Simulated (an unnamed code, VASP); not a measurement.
## Mo3Pb: VASP beside the unnamed code

```xyz
4
Lattice="4.2177 0.0000 0.0000 0.0000 4.2177 0.0000 0.0000 0.0000 4.2177" Properties=species:S:1:pos:R:3 pbc="T T T"
Pb    0.0000    0.0000    0.0000
Mo    0.0000    2.1088    2.1088
Mo    2.1088    0.0000    2.1088
Mo    2.1088    2.1088    0.0000
```

The cell was built by a generator and needn't be a form met in nature.

Alike in both runs: task single point; functional PBE; k mesh 4 × 4 × 4; no spin polarisation.

|  | VASP | unnamed code |
| --- | --- | --- |
| version | VASP 6.6.1 | unnamed code |
| potentials or method | VASP PAW PBE potentials, release 64 (Pb_d, Mo_sv) | PAW plane waves |
| plane-wave cutoff (eV) | 520 | 420 |
| occupations | fermi-dirac, width 0.1 eV | fermi-dirac |
| valence electrons in the cell | 56 | 56 |

The unnamed code gave:

* gap on the k mesh at the Fermi level (eV): none
* pressure (GPa): -12.1

Question: What did VASP give for the same quantities?

Answer: gap on the k mesh at the Fermi level (eV): none; pressure (GPa): -11.9.

A gap of «none» marks a metal or a gap that the smearing closes.

Caveats: the k mesh is coarse (spacing up to 0.37 Å⁻¹), so the values aren't converged. Spin-orbit coupling is left out, which matters for the levels of Pb.

Time and hardware:

|  | VASP | unnamed code |
| --- | --- | --- |
| wall time | not given | 0.94 s |
| run on | 1 core | 1 thread |
| processor | AMD EPYC 9R45 (Zen 5) | Intel Xeon Platinum 8559C (Emerald Rapids) |
| launch command | `mpirun -np 1 vasp_std > vasp.out` | `dft run input.yaml --threads 1 --pin off --max-ram 2560MiB --backend cpu --events-out ev --progress --plain --runs-dir out` |

Each time is that of a single run on a shared host, so it is rough. A run may also have computed things that aren't shown. The unnamed code was a development build.
